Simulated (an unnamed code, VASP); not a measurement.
**Li in two plane-wave programs**

One calculation is typed for both programs; each brings its own data sets. How far apart do they land? Of the first pair: The structure shown is the start of the unnamed-code relaxation below; VASP solves that cell, so the two are compared at the walk's first step.

Method: plane waves, with VASP 6.6.1 beside it; PBEsol, in the unnamed code.

### Step 1. The structure

The cell holds 5 atoms: 5 Li. Its edges and angles: a = 3.022 Å, b = 3.022 Å, c = 43.542 Å, α = 90.0°, β = 90.0°, γ = 70.5°. Vacuum lies along c. The height across the vacuum is the one that the program set for its solve, not the one typed.

### Step 2. The unnamed code: relaxation, PBEsol

The unnamed code runs on its PAW soft_1 files.

The two programs are compared at the cell with which this relaxation starts, whose forces are those of its first step.

Contents of input.yaml:

```yaml
crystal:
  lattice:
    - [1.745, 2.4678, 0.0]
    - [-1.745, 2.4678, 0.0]
    - [0.0, 0.0, 22.87121]
  atoms:
    - { symbol: Li, position: [0.0, 0.0, 0.2842] }
    - { symbol: Li, position: [0.5, 0.5, 0.3921] }
    - { symbol: Li, position: [0.0, 0.0, 0.5] }
    - { symbol: Li, position: [0.5, 0.5, 0.6079] }
    - { symbol: Li, position: [0.0, 0.0, 0.7158] }
  periodic: [true, true, false]
kpoints:
  mp_grid: { grid: [12, 12, 1] }
hamiltonian:
  xc: pbesol
  pseudopotentials: { kind: paw, paw: { folder: soft_1 }, xc_functional: pbe }
scf:
  occupations: { method: gaussian, width: 0.1 }
output:
  forces: true
  stress: true
  eigenvalues: true
  write_density: true
  write_potential: true
  elf: true
  volumetric_format: npy
relax:
  adjacent_minimum: "off"
  f_tol: 0.005
  max_steps: 80
  cell: { stress_2d_tol: 0.02 }
```

Run with:

```
> dft run input.yaml --threads 8 --pin off --max-ram 16384MiB --backend cpu --events-out ev --progress --plain --runs-dir out
```

Numbers of over 12 decimals in the logs are rounded to 6 here.

The log of the run:

```text
Warning: crystal.periodic: the lattice vector that does not repeat stood 0.000° off the slab's normal, 22.871 Å along it as the deck builds it. The run solves the slab on a vector along the normal, 43.542 Å long, with every atom where it was (on the deck's vector they left 13.00 Å outside them, and the widest stretch free of ions among them is 2.47 Å). A fractional position that the run reports is one of the run's ce [...]
crystal.periodic: the lattice vector that does not repeat stood 0.000° off the slab's normal, 22.871 Å along it as the deck builds it. The run solves the slab on a vector along the normal, 43.542 Å long, with every atom where it was (on the deck's vector they left 13.00 Å outside them, and the widest stretch free of ions among them is 2.47 Å). A fractional position that the run reports is one of the run's cell, which [...]
Engine: dft, aarch64-unknown-linux-gnu
Pseudopotentials: kind: paw
Pseudopotential: Li, paw, valence charge 3, recommended cutoff 420 eV (normal), soft_1/Li.paw
Functional definition: PBEsol
  exchange = pbesol_x
  correlation = pbesol_c
Crystal: 5 atoms, lattice volume = 375.014 Å³
Basis set: ecut = 420 eV, 7225 PW (Γ), exchange–correlation on 48×48×600 points (8 copies of the dense FFT grid, shifted against one another)
Bands: 13, of which v1, the nominal top of the filled ones, is band 8 counted from 1 (7 counted from 0)
Symmetry: 8 space group operations
Space group: Cmmm (ITA 65), of the structure as read, at distance tolerance 7.2e-5 Å
k-points: 43 of 144
Non-local potential: Li, projectors of the file, l = 0: 3, l = 1: 2, l = 2: 1
PAW form: soft (Blöchl's): semilocal exchange-correlation on the pseudo side does not see the compensation charge
PAW one-centre angular grid: Li, 110 points (default); XC on 64 Gauss nodes
Initial density: superposition of atomic densities (neutral atoms: chi_scale 0, normalization atom)
Initial wavefunctions: pseudopotential atomic-orbital guess
Functional: x = pbesol(κ = 0.804, μ = 0.123457), c = pbesol(β = 0.046)
SCF iter   1: F=—  HF=-1015.227696 eV  |F-HF|=—  |Δ(HF+E_count)|=         —  Δρ=7.15e-3  dr2=7.37e0  ethr=3.10e-3  ⟨swp⟩=12.1  Hψ=5838  notcnv=0
preconditioner: auto → LDOS  [metal: Δε(μ)=0.070 eV  Ē_g=4.072 eV  σ=0.100 eV  W_gap=0.37  n_scr=22 (ndim 8)  ℏωp=4.3 eV  f_vac=0.632  D(μ)=2.18/eV (n_scr^D=14)  β→1.0]
SCF iter   2: F=—  HF=-1015.229382 eV  |F-HF|=—  |Δ(HF+E_count)|=   1.69e-3  Δρ=9.81e-3  dr2=1.51e1  ethr=3.10e-3  ⟨swp⟩=3.8  Hψ=1494  notcnv=0  defer=34
SCF iter   3: F=—  HF=-1014.447785 eV  |F-HF|=—  |Δ(HF+E_count)|=   7.82e-1  Δρ=2.41e-3  dr2=4.98e-1  ethr=3.10e-3  ⟨swp⟩=3.1  Hψ=1312  notcnv=0  defer=34
SCF iter   4: F=—  HF=-1014.424516 eV  |F-HF|=—  |Δ(HF+E_count)|=   2.33e-2  Δρ=5.05e-4  dr2=1.50e-2  ethr=3.10e-3  ⟨swp⟩=1.6  Hψ=646  notcnv=0  defer=32
[...]
SCF iter   3: F=—  HF=-1014.452001 eV  |F-HF|=—  |Δ(HF+E_count)|=   3.64e-5  Δρ=6.08e-5  dr2=1.35e-4  ethr=4.58e-6  ⟨swp⟩=1.3  Hψ=571  notcnv=0
SCF iter   4: F=—  HF=-1014.451993 eV  |F-HF|=—  |Δ(HF+E_count)|=   8.96e-6  Δρ=2.78e-5  dr2=1.73e-5  ethr=9.00e-7  ⟨swp⟩=1.7  Hψ=602  notcnv=0
SCF iter   5: F=—  HF=-1014.451991 eV  |F-HF|=—  |Δ(HF+E_count)|=   1.08e-6  Δρ=7.17e-6  dr2=1.32e-6  ethr=1.16e-7  ⟨swp⟩=1.5  Hψ=603  notcnv=0
SCF iter   6: F=-1014.451992 eV  HF=-1014.451992 eV  |F-HF|=1.72e-9  |Δ(HF+E_count)|=   2.35e-7  Δρ=9.85e-7  dr2=2.03e-8  ethr=1.59e-9  ⟨swp⟩=12.2  Hψ=3978  notcnv=0
SCF 6 converged in 6 iterations: F = -1014.451992 eV  dr2 = 2.03e-8
relax step   6: F+E_penalty+E_count = -1014.45199169 eV  Δ(F+E_penalty+E_count) = -3.571e-3 eV  max|allowed force component| = 2.434e-3 eV/Å  Δτ_max = 0.0501 Å  P = -0.086 N/m  Ω = 363.592 Å³  energy of the carried Pulay correction = +2.892e-5 eV  fix = [c, alpha, beta]  reactions: c +0.000 N/m  (6 SCF iters, dr2 threshold 2.39e-7 eV, accepted)
[...]
relax step   7: F+E_penalty+E_count = -1014.45295894 eV  Δ(F+E_penalty+E_count) = -9.673e-4 eV  max|allowed force component| = 2.959e-3 eV/Å  Δτ_max = 0.0213 Å  P = +0.025 N/m  Ω = 362.945 Å³  energy of the carried Pulay correction = +3.059e-5 eV  fix = [c, alpha, beta]  reactions: c +0.000 N/m  (5 SCF iters, dr2 threshold 7.07e-8 eV, accepted)
[...]
relax step   8: F+E_penalty+E_count = -1014.45314186 eV  Δ(F+E_penalty+E_count) = -1.829e-4 eV  max|allowed force component| = 3.619e-4 eV/Å  Δτ_max = 0.0112 Å  P = +0.010 N/m  Ω = 362.848 Å³  energy of the carried Pulay correction = +3.084e-5 eV  fix = [c, alpha, beta]  reactions: c +0.000 N/m  (5 SCF iters, dr2 threshold 6.93e-9 eV, accepted)
[...]
relax step   9: F+E_penalty+E_count = -1014.45308027 eV  Δ(F+E_penalty+E_count) = +6.159e-5 eV  max|allowed force component| = 3.516e-4 eV/Å  Δτ_max = 0.0000 Å  P = +0.011 N/m  Ω = 362.848 Å³  fix = [c, alpha, beta]  reactions: c +0.000 N/m  stress off target by 1.79e-2 N/m on what of the cell is left free  SCF on the basis re-selected at this cell (its energy is not comparable with the rows above)  (6 SCF iters)
basis re-selected at this cell: Δ(F+E_penalty+E_count) = +6.159e-5 eV, ΔP = +0.001 N/m vs the last step (what re-selecting the basis moved, of the pressure what is left beyond the Pulay correction that the steps carried, after the strain that the cell walked since its last selection, with what the two solves' SCF thresholds leave and, on support functions, any second-order correction that the steps lacked; it is no m [...]
SCF converged after 6 iterations
Free energy (F): -1014.453080 eV
Harris-Foulkes:  -1014.453080 eV  (|F-HF|=3.47e-11)
Internal energy: -1014.441077 eV  (E = F + TS)
E sigma→0 (E₀):  -1014.447078 eV
Entropy (-TS):   -0.012004 eV (-2.401 meV/atom)
Fermi energy:    -3.273374 eV
--- Per-component energies (eV) ---
  E_band       = -516.710919
  E_kinetic    = 77.584716
  E_local      = -17589.699104  (includes V_loc(G=0)·N_el)
  E_nonlocal   = -98.644717
  E_hartree    = 8613.491992
  E_xc         = -39.964583
  E_vxc        = -51.805000  (∫ρ·V_xc dr)
  E_paw        = -112.659503  (= ΣΔE_a)
  E_vpaw       = -81.132010  (= ΣTr[D̂ρ^β])
  E_aug_tail   = 0.001284  (compensation charges beyond the density's cutoff)
  E_ewald      = 8135.448840
  E_smearing   = -0.012004  (= −TS)
  E_closure    = 0.000000  (closes the sum)
  Σ components = -1014.453080   (vs F -1014.453080, Δ=0.00e0)
--- Forces (eV/Å), atoms counted from 1 ---
  atom   1  Li     0.00000000    -0.00000000    -0.00019247
  atom   2  Li     0.00000000     0.00000000     0.00035158
  atom   3  Li     0.00000000     0.00000000     0.00000000
  atom   4  Li     0.00000000    -0.00000000    -0.00035158
  atom   5  Li     0.00000000     0.00000000     0.00019247
  max |Σ_I F_I| component: 0.00e0 eV/Å
--- 2D stress c σ (N/m, compression-positive) ---
        0.003476       0.000000       0.000000
        0.000000       0.017928       0.000000
        0.000000       0.000000       0.000000
  P = ½ c Tr σ = 0.0107 N/m
--- Band table (eV; the first three rows and the last of 43) ---
  k-point 0: bands = [... 4 lower, -49.1927, -6.7140, -6.3364, -5.5934, -4.5936, -3.5326, -3.0075, -0.3682, ... 1 higher]
  k-point 1: bands = [... 4 lower, -49.1923, -6.6119, -6.2344, -5.4897, -4.4852, -3.4121, -2.8718, -0.2542, ... 1 higher]
  k-point 2: bands = [... 4 lower, -49.1912, -6.3053, -5.9286, -5.1807, -4.1645, -3.0567, -2.4649, 0.0612, ... 1 higher]
  k-point 42: bands = [... 4 lower, -49.1801, -3.2810, -2.8435, -1.9196, -0.6291, -0.4894, -0.2594, 0.2345, ... 1 higher]
--- Relaxed structure (8 steps of the walk, 8 accepted, 1 SCFs on fresh bases) ---
  F+E_penalty+E_count = -1014.45308027 eV   max|allowed force component| = 3.516e-4 eV/Å   (the final SCF, on the basis selected at the relaxed cell)
  cell:  # Å, volume = 362.8485 Å³
    - [1.638306, 2.543242, 0.0]
    - [-1.638306, 2.543242, 0.0]
    - [0.0, 0.0, 43.542428472]
  atoms:
    - { symbol: Li, position: [0, 0, 0.152127] }
    - { symbol: Li, position: [0.500000, 0.500000, 0.206370] }
    - { symbol: Li, position: [0, 0, 0.262631] }
    - { symbol: Li, position: [0.500000, 0.500000, 0.318893] }
    - { symbol: Li, position: [0, 0, 0.373135] }
```

Elapsed: 18 s, on 8 threads of Arm Neoverse V2, shared host; peak memory 0.86 GiB.

### Step 3. VASP: single point, PBEsol, start cell, pair 1

The same cell, functional, mesh and smearing now go to VASP, with its own data sets.

Lines of VASP's logs that name or quote its potential files are left out.

Contents of INCAR:

```
SYSTEM = Li
PREC = Accurate
ENCUT = 650
EDIFF = 1E-06
NELM = 120
ISMEAR = 0
SIGMA = 0.1
LREAL = .FALSE.
ALGO = Normal
GGA = PS
NBANDS = 13
LORBIT = 11
LWAVE = .FALSE.
LCHARG = .FALSE.
ISIF = 2
LDIPOL = .TRUE.
IDIPOL = 3
DIPOL = 0.5 0.5 0.263
LVHAR = .TRUE.
LASPH = .TRUE.
GGA_COMPAT = .FALSE.
NELMDL = -8
KPAR = 2
```

Contents of POSCAR:

```
Li
1.0
    1.7450000000      2.4678000000      0.0000000000
   -1.7450000000      2.4678000000      0.0000000000
    0.0000000000      0.0000000000     43.5424280000
Li
5
Direct
    0.0000000000      0.0000000000      0.1492796405
    0.5000000000      0.5000000000      0.2059554649
    0.0000000000      0.0000000000      0.2626313122
    0.5000000000      0.5000000000      0.3193071594
    0.0000000000      0.0000000000      0.3759829838
```

Contents of KPOINTS:

```
Automatic mesh
0
Gamma
12 12 1
0 0 0
```

Potentials, in the order of the species: Li_sv (PBE family, release 64).

Run with:

```
> mpirun -np 2 vasp_std
```

The log of the run:

```text
[banner, memory and clock lines left out]
running    2 mpi-ranks, on    1 nodes
 distrk:  each k-point on    1 cores,    2 groups
 distr:  one band on    1 cores,    1 groups

 POSCAR found type information on POSCAR Li
 POSCAR found :  1 types and       5 ions
|                                                                             |
|               ----> ADVICE to this user running VASP <----                  |
|                                                                             |
|     You enforced a specific xc type in the INCAR file but a different       |
|     [... a line on the potential file left out ...]
|     I HOPE YOU KNOW WHAT YOU ARE DOING!                                     |
|                                                                             |

 LDA part: xc-table for (Slater+PW92), standard interpolation
 POSCAR, INCAR and KPOINTS ok, starting setup
 FFT: planning ... GRIDC
 FFT: planning ... GRID_SOFT
 FFT: planning ... GRID
 WAVECAR not read
 entering main loop
       N       E                     dE             d eps       ncg     rms          rms(c)
DAV:   1     0.438663869706E+02    0.43866E+02   -0.83474E+03  1382   0.975E+02
DAV:   2     0.717141015000E+01   -0.36695E+02   -0.35543E+02  1378   0.197E+02
DAV:   3    -0.677605147039E+01   -0.13947E+02   -0.13838E+02  2166   0.614E+01
DAV:   4    -0.955895957678E+01   -0.27829E+01   -0.27724E+01  1999   0.494E+01
DAV:   5    -0.100915068231E+02   -0.53255E+00   -0.53232E+00  1983   0.150E+01
DAV:   6    -0.101200051269E+02   -0.28498E-01   -0.28495E-01  1774   0.470E+00
DAV:   7    -0.101212475343E+02   -0.12424E-02   -0.12424E-02  1843   0.862E-01
DAV:   8    -0.101213044025E+02   -0.56868E-04   -0.56868E-04  1801   0.189E-01    0.176E+00
DAV:   9    -0.950386855703E+01    0.61744E+00   -0.29059E+00  1600   0.433E+00    0.135E+00
DAV:  10    -0.934152989615E+01    0.16234E+00   -0.95879E-01  1447   0.191E+00    0.578E-01
DAV:  11    -0.928512910847E+01    0.56401E-01   -0.21769E-01  1419   0.128E+00    0.418E-01
DAV:  12    -0.926965084345E+01    0.15478E-01   -0.87241E-02  1424   0.738E-01    0.128E-01
DAV:  13    -0.926484897907E+01    0.48019E-02   -0.10422E-02  1626   0.334E-01    0.714E-02
DAV:  14    -0.926547453671E+01   -0.62556E-03   -0.35084E-03  1433   0.176E-01    0.677E-02
[...]
DAV:  19    -0.926715890360E+01   -0.20638E-03   -0.11745E-04  1268   0.286E-02    0.687E-03
DAV:  20    -0.926720262193E+01   -0.43718E-04   -0.88473E-06  1652   0.122E-02    0.348E-03
DAV:  21    -0.926725836110E+01   -0.55739E-04   -0.80145E-06  1394   0.806E-03    0.304E-03
DAV:  22    -0.926727397683E+01   -0.15616E-04   -0.54512E-07  1134   0.440E-03    0.112E-03
DAV:  23    -0.926729004011E+01   -0.16063E-04   -0.12192E-06  1014   0.312E-03    0.911E-04
DAV:  24    -0.926729167878E+01   -0.16387E-05   -0.66321E-08  1044   0.152E-03    0.178E-04
DAV:  25    -0.926729463361E+01   -0.29548E-05   -0.18173E-07   889   0.109E-03    0.532E-05
DAV:  26    -0.926729512242E+01   -0.48881E-06   -0.26026E-08   934   0.660E-04
   1 F= -.92672951E+01 E0= -.92595686E+01  d E =-.154530E-01
```

Parts of OUTCAR (step 3):

```text
ion  position               nearest neighbor table
   1  0.000  0.000  0.149-
   2  0.500  0.500  0.206-
   3  0.000  0.000  0.263-
   4  0.500  0.500  0.319-
   5  0.000  0.000  0.376-

  LATTYP: Found a base centered orthorhombic cell.
 ALAT       =     3.4900000000
 B/A-ratio  =     1.4142120344
 C/A-ratio  =    12.4763404011

 Subroutine GETGRP returns: Found  8 space group operations
 (whereof  4 operations were pure point group operations)

The static configuration has the point symmetry C_2v.
 The point group associated with its full space group is D_2h.

 Found     43 irreducible k-points:

   k-points           NKPTS =     43   k-points in BZ     NKDIM =     43   number of bands    NBANDS=     13

   dimension x,y,z NGX =    28 NGY =   28 NGZ =  378
   dimension x,y,z NGXF=    56 NGYF=   56 NGZF=  756

   ENCUT  =  650.0 eV  47.77 Ry    6.91 a.u.   6.28  6.28 90.52*2*pi/ulx,y,z

   NELECT =      15.0000    total number of electrons

 k-points in reciprocal lattice and weights: Automatic mesh
   0.00000000  0.00000000  0.00000000       0.007
   0.08333333 -0.00000000  0.00000000       0.028
   0.16666667  0.00000000  0.00000000       0.028
   0.25000000  0.00000000  0.00000000       0.028
   0.33333333  0.00000000  0.00000000       0.028
   0.41666667  0.00000000  0.00000000       0.028
   0.50000000  0.00000000  0.00000000       0.014
   0.08333333  0.08333333  0.00000000       0.014
   0.16666667  0.08333333  0.00000000       0.028
[...]
-0.41666667  0.41666667  0.00000000       0.014
   0.50000000  0.50000000  0.00000000       0.007

 dipolmoment           0.000000      0.000000     -0.000003 electrons x Angstroem

 average (electrostatic) potential at core
       1 -67.9631       2 -67.5030       3 -67.4416       4 -67.5030       5 -67.9631

 E-fermi :  -2.1261

 k-point     1 :       0.0000    0.0000    0.0000
  band No.  band energies     occupation
    ...
      6      -5.5192      2.00000
      7      -5.1473      2.00000
      8      -4.4300      2.00000
      9      -3.4515      2.00000
     10      -2.4122      1.99995
     11      -1.8829      0.00059
     12       0.7216      0.00000
     13       0.8795      0.00000

 k-point     2 :       0.0833   -0.0000    0.0000
  band No.  band energies     occupation
    ...
      6      -5.4224      2.00000
      7      -5.0502      2.00000
      8      -4.3318      2.00000
      9      -3.3501      2.00000
     10      -2.2996      1.98587
     11      -1.7561      0.00000
     12       0.8250      0.00000
     13       1.0022      0.00000

 k-point     3 :       0.1667    0.0000    0.0000
  band No.  band energies     occupation
    ...
      5     -48.0842      2.00000
      6      -5.1316      2.00000
      7      -4.7591      2.00000
      8      -4.0392      2.00000
      9      -3.0503      2.00000
     10      -1.9676      0.02503
     11      -1.3760      0.00000
     12       1.1050      0.00000
     13       1.3660      0.00000

  Total       -0.6048262     -0.2170238     -0.8245280      0.0000000      0.0000000      0.0000000
  in kB       -2.5840039     -0.9271925     -3.5226374      0.0000000      0.0000000      0.0000000
  external PRESSURE =      -2.3446113 kB  Pullay stress =       0.0000000 kB

  energy-cutoff  :      650.00
  volume of cell :      375.01
      direct lattice vectors                 reciprocal lattice vectors
     1.745000000  2.467800000  0.000000000     0.286532951  0.202609612  0.000000000
    -1.745000000  2.467800000  0.000000000    -0.286532951  0.202609612  0.000000000
     0.000000000  0.000000000 43.542428000     0.000000000  0.000000000  0.022966106

 POSITION                                       TOTAL-FORCE (eV/Angst)
 -----------------------------------------------------------------------------------
      0.00000      0.00000      6.50000         0.000000     -0.000000      0.095772
      0.00000      2.46780      8.96780         0.000000     -0.000000     -0.051167
      0.00000      0.00000     11.43561         0.000000      0.000000     -0.000000
      0.00000      2.46780     13.90341         0.000000      0.000000      0.051167
      0.00000      0.00000     16.37121         0.000000      0.000000     -0.095772
 -----------------------------------------------------------------------------------
    total drift:                               -0.000000      0.000000     -0.000038

  FREE ENERGIE OF THE ION-ELECTRON SYSTEM (eV)
  ---------------------------------------------------
  free  energy   TOTEN  =        -9.2672951224 eV

  energy  without entropy=       -9.2518421504  energy(sigma->0) =       -9.25956864

 vacuum level on the upper side and lower side of the slab         1.145         1.145

 total charge
# of ion       s       p       d       tot
------------------------------------------
    1        2.033   0.034   0.000   2.067
    2        2.030   0.043   0.000   2.073
    3        2.031   0.043   0.000   2.073
    4        2.030   0.043   0.000   2.073
    5        2.033   0.034   0.000   2.067
--------------------------------------------------
tot         10.156   0.196   0.000  10.353

[... 3 further parts left out ...]
```

This run has no spin polarisation. Its electron count is odd, so without a moment it is a metal by construction. The PAW data sets were made with PBE, which is usual practice but a small mismatch for other functionals.

### Step 4. Comparison

Known differences besides the potentials themselves: the unnamed code cuts the interaction across the vacuum, VASP repeats the sheet with a dipole correction (LDIPOL); the cutoff is 420 eV in the unnamed code and 650 eV in VASP. Total energies have different zeros and are not compared.

Forces (eV/Å; atoms numbered as in POSCAR):

```csv
atom,"unnamed code x, y, z","VASP x, y, z"
Li1,"0.000, 0.000, 0.097","0.000, 0.000, 0.096"
Li2,"0.000, 0.000, -0.051","0.000, 0.000, -0.051"
Li3,"0.000, 0.000, 0.000","0.000, 0.000, 0.000"
Li4,"0.000, 0.000, 0.051","0.000, 0.000, 0.051"
Li5,"0.000, 0.000, -0.097","0.000, 0.000, -0.096"
```

The forces differ by 0.4 meV/Å r.m.s., which is 1.0 % of the r.m.s. force of 0.040 eV/Å (both taken over all components). Where the cell holds vacuum, a pressure given here is an average over it and none of the material.

### Step 5. The unnamed code: relaxation, PBEsol

This run makes the geometry at which the two programs are then compared.

The structure compared here is the end of the unnamed-code relaxation.

This is the run of step 2 again, met here at its other cell.

(Part 1 of 2 ends here.)

[Lines on the potential files, build, host, timing and source positions are cut from VASP's logs without a mark.]

[Logs are printed without paths, hosts, clocks, repeated set-up lines and the standing remarks that a program may print on its own settings, such as how far it seeks lower states.]

[Hosts, paths, dates, database ids (printed as entryN), source tags and the programs' standing remarks are cut or masked in the printed files.]

[VASP runs that did not converge can be left out without a line of their own.]
